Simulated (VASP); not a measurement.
OSZICAR of a VASP run on Yb (fcc):

### OSZICAR
```
...
       N       E                     dE             d eps       ncg     rms          rms(c)
RMM:   1    -0.399745416545E+01   -0.39975E+01   -0.29100E+01  3561   0.931E+00
RMM:   2    -0.524027145828E+01   -0.12428E+01   -0.60029E-02  3572   0.116E+00
RMM:   3    -0.524280379128E+01   -0.25323E-02   -0.43734E-03  3271   0.161E-01
RMM:   4    -0.524286884632E+01   -0.65055E-04   -0.26179E-04  3678   0.377E-02
RMM:   5    -0.524286911376E+01   -0.26743E-06   -0.18749E-06  3441   0.670E-03
RMM:   6    -0.524287025837E+01   -0.11446E-05   -0.26231E-06  3694   0.152E-03
RMM:   7    -0.524287012308E+01    0.13529E-06   -0.90653E-07  2988   0.253E-04
RMM:   8    -0.524287010793E+01    0.15148E-07    0.37384E-07  2342   0.796E-05
RMM:   9    -0.524287010664E+01    0.12880E-08   -0.30597E-06  1736   0.431E-05
RMM:  10    -0.524287005379E+01    0.52857E-07    0.33266E-09  1294   0.396E-05
RMM:  11    -0.524287005409E+01   -0.29816E-09    0.84519E-09  1059   0.393E-05
 Linear response to external field (no local field effect), progress :
  Direction:   2
       N       E                     dE             d eps       ncg     rms          rms(c)
RMM:   1    -0.668558686014E+01   -0.66856E+01   -0.52736E+01  3445   0.936E+00
RMM:   2    -0.119829446392E+02   -0.52974E+01   -0.99285E-02  3572   0.124E+00
RMM:   3    -0.119877971143E+02   -0.48525E-02   -0.54771E-03  3276   0.174E-01
RMM:   4    -0.119880038692E+02   -0.20675E-03   -0.22163E-04  3693   0.395E-02
RMM:   5    -0.119880082217E+02   -0.43525E-05    0.99515E-06  3460   0.725E-03
RMM:   6    -0.119880106326E+02   -0.24109E-05    0.43956E-06  3717   0.133E-03
RMM:   7    -0.119880112971E+02   -0.66446E-06    0.25399E-06  3031   0.235E-04
RMM:   8    -0.119880108564E+02    0.44066E-06    0.50118E-05  2316   0.703E-05
RMM:   9    -0.119880110853E+02   -0.22888E-06    0.72114E-06  1787   0.464E-05
RMM:  10    -0.119880111513E+02   -0.65999E-07   -0.46239E-09  1408   0.407E-05
RMM:  11    -0.119880111511E+02    0.20315E-09   -0.74614E-09  1164   0.401E-05
 Linear response to external field (no local field effect), progress :
  Direction:   3
       N       E                     dE             d eps       ncg     rms          rms(c)
RMM:   1    -0.144987863411E+02   -0.14499E+02   -0.11655E+02  3175   0.116E+01
RMM:   2    -0.252248253070E+02   -0.10726E+02   -0.18488E-01  3474   0.160E+00
RMM:   3    -0.252321542115E+02   -0.73289E-02   -0.84243E-03  3179   0.228E-01
RMM:   4    -0.252322648689E+02   -0.11066E-03   -0.75371E-04  3539   0.465E-02
RMM:   5    -0.252322316477E+02    0.33221E-04   -0.86172E-05  3292   0.868E-03
RMM:   6    -0.252322272758E+02    0.43719E-05   -0.22224E-05  3485   0.179E-03
RMM:   7    -0.252322261395E+02    0.11364E-05   -0.35673E-05  2667   0.257E-04
RMM:   8    -0.252322255089E+02    0.63057E-06   -0.51185E-05  1949   0.670E-05
RMM:   9    -0.252322254860E+02    0.22848E-07   -0.14412E-05  1476   0.424E-05
RMM:  10    -0.252322250722E+02    0.41380E-06   -0.84566E-11  1077   0.397E-05
RMM:  11    -0.252322250722E+02   -0.32294E-11   -0.10929E-10   820   0.397E-05
 Linear response to external field, progress :
  Direction:   1
       N       E                     dE             d eps       ncg     rms          rms(c)
RMM:   1    -0.839394250464E+01   -0.83939E+01   -0.66129E+01  8115   0.101E+01
RMM:   2    -0.141493471629E+02   -0.57554E+01   -0.11474E-01  8458   0.133E+00    0.369E+00
RMM:   3    -0.140957012974E+02    0.53646E-01   -0.83818E-02  7345   0.263E+00    0.210E+00
RMM:   4    -0.141254133217E+02   -0.29712E-01   -0.47464E-02  6982   0.226E+00    0.439E-01
RMM:   5    -0.141510297625E+02   -0.25616E-01   -0.33922E-03  7210   0.541E-01    0.470E-02
RMM:   6    -0.141542292600E+02   -0.31995E-02   -0.29306E-04  7929   0.164E-01    0.314E-02
RMM:   7    -0.141552431084E+02   -0.10138E-02   -0.57787E-05  7689   0.752E-02    0.357E-03
RMM:   8    -0.141553018164E+02   -0.58708E-04   -0.24656E-05  7769   0.282E-02    0.123E-03
RMM:   9    -0.141553210805E+02   -0.19264E-04   -0.36478E-06  8625   0.113E-02    0.398E-04
RMM:  10    -0.141553186813E+02    0.23991E-05   -0.60685E-06  8160   0.148E-03    0.583E-05
RMM:  11    -0.141553168212E+02    0.18602E-05   -0.88793E-06  8806   0.477E-04    0.293E-05
RMM:  12    -0.141553184124E+02   -0.15912E-05   -0.10142E-06  5241   0.835E-05    0.115E-05
RMM:  13    -0.141553184376E+02   -0.25234E-07   -0.17798E-07  1718   0.353E-05    0.604E-06
 Linear response to external field, progress :
  Direction:   2
       N       E                     dE             d eps       ncg     rms          rms(c)
RMM:   1    -0.839394242022E+01   -0.83939E+01   -0.66129E+01  8121   0.101E+01
RMM:   2    -0.141493471458E+02   -0.57554E+01   -0.11473E-01  8456   0.133E+00    0.369E+00
RMM:   3    -0.140956827157E+02    0.53664E-01   -0.83682E-02  7346   0.263E+00    0.210E+00
RMM:   4    -0.141253255206E+02   -0.29643E-01   -0.47357E-02  6974   0.226E+00    0.439E-01
RMM:   5    -0.141509036715E+02   -0.25578E-01   -0.33897E-03  7219   0.541E-01    0.469E-02
RMM:   6    -0.141540944969E+02   -0.31908E-02   -0.29409E-04  7926   0.164E-01    0.314E-02
RMM:   7    -0.141551110774E+02   -0.10166E-02   -0.56430E-05  7697   0.752E-02    0.357E-03
RMM:   8    -0.141551696900E+02   -0.58613E-04    0.15640E-05  7748   0.282E-02    0.123E-03
RMM:   9    -0.141551882561E+02   -0.18566E-04    0.51156E-05  8625   0.113E-02    0.396E-04
RMM:  10    -0.141551861531E+02    0.21030E-05   -0.84505E-07  8163   0.148E-03    0.583E-05
RMM:  11    -0.141551843139E+02    0.18392E-05   -0.88443E-06  8811   0.475E-04    0.295E-05
RMM:  12    -0.141551859048E+02   -0.15909E-05   -0.14389E-06  5265   0.839E-05    0.114E-05
RMM:  13    -0.141551859225E+02   -0.17638E-07    0.00000E+00  1711   0.351E-05    0.607E-06
 Linear response to external field, progress :
  Direction:   3
       N       E                     dE             d eps       ncg     rms          rms(c)
RMM:   1    -0.839394241500E+01   -0.83939E+01   -0.66129E+01  8128   0.101E+01
RMM:   2    -0.141493470758E+02   -0.57554E+01   -0.11473E-01  8455   0.133E+00    0.369E+00
RMM:   3    -0.140956829636E+02    0.53664E-01   -0.83773E-02  7348   0.263E+00    0.210E+00
RMM:   4    -0.141253244882E+02   -0.29642E-01   -0.47415E-02  6974   0.226E+00    0.439E-01
RMM:   5    -0.141509011112E+02   -0.25577E-01   -0.33934E-03  7219   0.541E-01    0.469E-02
RMM:   6    -0.141540945765E+02   -0.31935E-02   -0.29445E-04  7916   0.164E-01    0.314E-02
RMM:   7    -0.141551105967E+02   -0.10160E-02   -0.55197E-05  7685   0.755E-02    0.358E-03
RMM:   8    -0.141551703663E+02   -0.59770E-04    0.31428E-06  7762   0.283E-02    0.123E-03
RMM:   9    -0.141551888299E+02   -0.18464E-04    0.39263E-06  8633   0.114E-02    0.399E-04
RMM:  10    -0.141551858699E+02    0.29601E-05   -0.12742E-05  8147   0.149E-03    0.583E-05
RMM:  11    -0.141551842801E+02    0.15898E-05   -0.61208E-06  8805   0.479E-04    0.297E-05
RMM:  12    -0.141551858404E+02   -0.15603E-05   -0.95002E-07  5306   0.839E-05    0.114E-05
RMM:  13    -0.141551858627E+02   -0.22232E-07    0.17847E-07  1677   0.351E-05    0.596E-06
 Linear response DOF=           1
 Linear response progress:
  Degree of freedom:   1/  1
       N       E                     dE             d eps       ncg     rms          rms(c)
RMM:   1    -0.878229669608E-01   -0.87823E-01    0.14159E+00  4658   0.121E+01
RMM:   2    -0.908505528307E-01   -0.30276E-02   -0.83825E-03  7219   0.855E-01    0.313E-02
RMM:   3    -0.909627116678E-01   -0.11216E-03   -0.50292E-04  8069   0.131E-01    0.153E-02
RMM:   4    -0.910198217206E-01   -0.57110E-04   -0.37015E-05  8395   0.432E-02    0.459E-03
RMM:   5    -0.910217693939E-01   -0.19477E-05   -0.42569E-06  8989   0.120E-02    0.138E-03
RMM:   6    -0.910105863456E-01    0.11183E-04   -0.13224E-06  8030   0.487E-03    0.253E-04
RMM:   7    -0.910117613636E-01   -0.11750E-05   -0.80881E-07  8241   0.160E-03    0.925E-05
RMM:   8    -0.910111858307E-01    0.57553E-06   -0.33114E-06  8335   0.978E-04    0.523E-05
RMM:   9    -0.910114518160E-01   -0.26599E-06   -0.23237E-05  9091   0.659E-04    0.518E-05
RMM:  10    -0.910114204224E-01    0.31394E-07   -0.22657E-05  9321   0.469E-04    0.234E-05
RMM:  11    -0.910114743924E-01   -0.53970E-07   -0.18931E-05  8723   0.340E-04    0.385E-06
RMM:  12    -0.910114705358E-01    0.38567E-08   -0.15022E-05  9783   0.272E-04    0.510E-06
RMM:  13    -0.910114449124E-01    0.25623E-07   -0.11390E-05  7705   0.217E-04    0.901E-06
RMM:  14    -0.910114571233E-01   -0.12211E-07   -0.86015E-06  7562   0.170E-04    0.599E-06
RMM:  15    -0.910114561877E-01    0.93566E-09   -0.62431E-06  7334   0.129E-04    0.578E-06
RMM:  16    -0.910114518188E-01    0.43689E-08   -0.45942E-06  2257   0.970E-05    0.656E-06
RMM:  17    -0.910114529269E-01   -0.11082E-08   -0.32955E-06  3638   0.757E-05    0.640E-06
 Linear response finished
```

### Question
Which electronic solver shows in the log?

### Answer
It is RMM-DIIS. These lines are from the linear-response part of the run, where VASP uses this solver though the INCAR had ALGO = Normal, so they don't tell the solver of the ground state.

### Question
Did the linear-response loops converge, and is the last E the crystal's total energy?

### Answer
The loops converged, but E in these lines belongs to the response to a field or displacement and isn't the total energy. Converged loops don't show that the k-mesh suffices: with almost no gap, the response to a field still hangs on it. The run used EDIFF = 1E-8, NELM = 100 (PBE GGA, plane waves, VASP's PBE PAW potentials (set 64)). The 4f electrons are frozen in the core of the lanthanide potential, so the filled 4f levels of divalent Yb are missing from the bands.

The compound is Yb in the fcc structure. It was relaxed first.
